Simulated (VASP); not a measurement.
# YSe in VASP: a series of runs, part 3 of 3

VASP 6.6.1.

## 6. Relaxation of shape and atoms at fixed volume, PBEsol (volume scaled by 0.960)

The input, INCAR:

```
ALGO = Normal
EDIFF = 1E-7
EDIFFG = -0.01
ENCUT = 600
GGA = PS
IBRION = 2
ISIF = 4
ISMEAR = 0
LASPH = True
LCHARG = False
LREAL = False
LWAVE = False
NELM = 60
NSW = 60
PREC = Accurate
SIGMA = 0.05
```

The input, KPOINTS:

```
k-points
0
Gamma
  6 6 10
```

The input, POSCAR:

```
YSe
1.0
    4.8763656443      0.0000000000      0.0000000000
    0.0000000000      4.8763656443      0.0000000000
    0.0000000000      0.0000000000      3.4550094915
Y Se
2 2
Direct
    0.5000000000      0.0000000000      0.5000000000
    0.0000000000      0.5000000000      0.5000000000
    0.0000000000      0.0000000000      0.0000000000
    0.5000000000      0.5000000000      0.0000000000
```

Potentials or basis: VASP PAW PBE potentials, release 64 (Y_sv, Se).

The run is started by

```bash
$ cat potpaw_PBE.64/Y_sv/POTCAR potpaw_PBE.64/Se/POTCAR > POTCAR
$ mpirun -np 1 vasp_std > vasp.out
```

OUTCAR:

```text
EDIFF = 1E-7
   EDIFFG = -0.01
   ENCUT = 600
   GGA = PS
   IBRION = 2
   ISIF = 4
   ISMEAR = 0
   LASPH = True
   LREAL = False
   NELM = 60
   NSW = 60
   PREC = Accurate

 ion  position               nearest neighbor table
   1  0.500  0.000  0.500-   3 2.99   4 2.99   3 2.99   4 2.99   4 2.99   4 2.99   3 2.99   3 2.99
                             2 3.45   2 3.45   2 3.45   2 3.45
   2  0.000  0.500  0.500-   3 2.99   4 2.99   3 2.99   4 2.99   3 2.99   3 2.99   4 2.99   4 2.99
                             1 3.45   1 3.45   1 3.45   1 3.45
   3  0.000  0.000  0.000-   1 2.99   2 2.99   1 2.99   2 2.99   2 2.99   2 2.99   1 2.99   1 2.99

[... 801 lines left out ...]
  Total        2.0407172      2.0407172      2.0114460      0.0000000     -0.0000000      0.0000000
  in kB       39.7971190     39.7971190     39.2262862      0.0000000     -0.0000000      0.0000000
  external PRESSURE =      39.6068414 kB  Pullay stress =       0.0000000 kB

 VOLUME and BASIS-vectors are now :
 -----------------------------------------------------------------------------
  energy-cutoff  :      600.00
  volume of cell :       82.16
      direct lattice vectors                 reciprocal lattice vectors
     4.876365644  0.000000000  0.000000000     0.205070758  0.000000000  0.000000000
     0.000000000  4.876365644  0.000000000     0.000000000  0.205070758  0.000000000
     0.000000000  0.000000000  3.455009491     0.000000000  0.000000000  0.289434805

 POSITION                                       TOTAL-FORCE (eV/Angst)
 -----------------------------------------------------------------------------------
      2.43818      0.00000      1.72750        -0.000000     -0.000000      0.000000
      0.00000      2.43818      1.72750        -0.000000     -0.000000     -0.000000
      0.00000      0.00000      0.00000        -0.000000     -0.000000      0.000000
      2.43818      2.43818      0.00000         0.000000      0.000000      0.000000
 -----------------------------------------------------------------------------------
    total drift:                                0.000000      0.000000     -0.000000

  FREE ENERGIE OF THE ION-ELECTRON SYSTEM (eV)
  ---------------------------------------------------
  free  energy   TOTEN  =       -27.7632703462 eV

  energy  without entropy=      -27.7572425560  energy(sigma->0) =      -27.76025645

 reached required accuracy - stopping structural energy minimisation
```

OSZICAR:

```text
N       E                     dE             d eps       ncg     rms          rms(c)
DAV:   1     0.180525423034E+03    0.18053E+03   -0.18540E+04  2520   0.174E+03
DAV:   2    -0.128459908764E+02   -0.19337E+03   -0.18704E+03  3011   0.347E+02
DAV:   3    -0.282139458755E+02   -0.15368E+02   -0.15059E+02  4291   0.663E+01
DAV:   4    -0.287957877470E+02   -0.58184E+00   -0.58010E+00  3267   0.121E+01
DAV:   5    -0.288082327735E+02   -0.12445E-01   -0.12441E-01  3779   0.158E+00    0.344E+01
DAV:   6    -0.278569960198E+02    0.95124E+00   -0.23321E+00  2741   0.720E+00    0.240E+01
DAV:   7    -0.278336369017E+02    0.23359E-01   -0.21365E+00  3710   0.675E+00    0.448E+00
DAV:   8    -0.277691858332E+02    0.64451E-01   -0.82520E-01  2771   0.425E+00    0.110E+00
DAV:   9    -0.277636791018E+02    0.55067E-02   -0.79292E-02  3540   0.135E+00    0.410E-01
DAV:  10    -0.277632843240E+02    0.39478E-03   -0.34331E-03  3360   0.389E-01    0.169E-01
DAV:  11    -0.277632861555E+02   -0.18315E-05   -0.80330E-04  3761   0.132E-01    0.115E-01
DAV:  12    -0.277632701575E+02    0.15998E-04   -0.19851E-04  3037   0.857E-02    0.688E-02
DAV:  13    -0.277632707187E+02   -0.56118E-06   -0.10896E-05  3466   0.231E-02    0.289E-02
DAV:  14    -0.277632703559E+02    0.36285E-06   -0.64522E-06  2997   0.132E-02    0.870E-04
DAV:  15    -0.277632703462E+02    0.96334E-08   -0.37694E-07  3021   0.316E-03
   1 F= -.27763270E+02 E0= -.27760256E+02  d E =-.277633E+02
```

CONTCAR:

```text
YSe
   1.00000000000000
     4.8763656442999999    0.0000000000000000    0.0000000000000000
     0.0000000000000000    4.8763656442999999    0.0000000000000000
     0.0000000000000000    0.0000000000000000    3.4550094914999998
  Y               Se
     2     2
Direct
     0.5000000000000000    0.0000000000000000    0.5000000000000000
     0.0000000000000000    0.5000000000000000    0.5000000000000000
     0.0000000000000000    0.0000000000000000    0.0000000000000000
     0.5000000000000000    0.5000000000000000    0.0000000000000000

  0.00000000E+00  0.00000000E+00  0.00000000E+00
  0.00000000E+00  0.00000000E+00  0.00000000E+00
  0.00000000E+00  0.00000000E+00  0.00000000E+00
  0.00000000E+00  0.00000000E+00  0.00000000E+00
```

Run time: 2.3 min. Hardware: 1 thread of Oxide Virtual Turin-like, shared host; peak memory 0.27 GiB.

What came out:

```
Free energy             : -27.7633 eV
Pressure after relaxing : 4.0 GPa
Band gap on the k mesh  : zero (band 17 reaches 7.54 eV, above the bottom of band 18 at 5.19 eV)
```

Final structure:
```cif
data_structure
_symmetry_space_group_name_H-M 'P 1'
_symmetry_Int_Tables_number 1
_cell_length_a 4.8764
_cell_length_b 4.8764
_cell_length_c 3.4550
_cell_angle_alpha 90.000
_cell_angle_beta 90.000
_cell_angle_gamma 90.000
_cell_volume 82.16
loop_
_atom_site_label
_atom_site_type_symbol
_atom_site_fract_x
_atom_site_fract_y
_atom_site_fract_z
_atom_site_occupancy
Y1 Y 0.50000 0.00000 0.50000 1
Y2 Y 0.00000 0.50000 0.50000 1
Se1 Se 0.00000 0.00000 0.00000 1
Se2 Se 0.50000 0.50000 0.00000 1
```

Levels at points of the mesh, in eV from the Fermi level:
```
           k point  band 14  band 15  band 16  band 17  band 18  band 19  band 20  band 21
(0.00, 0.00, 0.00)    -1.98    -1.98    -1.50    -1.49    -1.27    -1.17     1.57     1.64
(0.50, 0.00, 0.00)    -4.20    -2.28    -2.28    -0.03    -0.03     2.29     2.30     2.31
(0.50, 0.50, 0.00)    -2.80    -2.77    -2.77    -0.32    -0.32     4.23     4.23     4.56
(0.00, 0.00, 0.50)    -6.07    -2.78    -2.78    -0.33     3.64     3.67     3.67     4.26
(0.50, 0.00, 0.50)    -4.83    -3.39    -3.39     0.98     0.98     1.02     1.02     1.96
(0.50, 0.50, 0.50)    -4.96    -1.27    -1.27    -1.16    -1.16     1.59     1.60     1.64
```

Caveat: the relaxation stopped at its first step, so nothing moved; the PAW data sets were made with another functional, which shifts forces and pressure a little.

## 7. Summary

| task | cell | cutoff (eV) | gap on the mesh (eV) | pressure (GPa) |
| --- | --- | --- | --- | --- |
| single point | a = 4.976, b = 4.976, c = 3.526 Å, 4 atoms | 520 | none | -1.6 |
| single point | a = 5.008, b = 5.008, c = 3.548 Å, 4 atoms | 520 | none | -3.1 |
| single point | a = 4.876, b = 4.876, c = 3.455 Å, 4 atoms | 520 | none | 4.0 |
| single point | a = 5.091, b = 4.943, c = 3.502 Å, 4 atoms | 520 | none | -2.3 |
| relaxation of shape and atoms at fixed volume | relaxed from a = 4.876, b = 4.876, c = 3.455 Å, 4 atoms | 600 | none | 4.0 |

Alike in all rows: level PBEsol; potentials or basis VASP PAW PBE potentials, release 64 (Y_sv, Se); no spin polarisation; k mesh 6 × 6 × 10; smearing gaussian 0.05 eV.

Caveats: the PAW data sets were made with another functional, which shifts forces and pressure a little; the relaxation stopped at its first step, so nothing moved (some runs).

Total energies depend on the potentials used, so only differences within one code and one set of settings carry meaning.
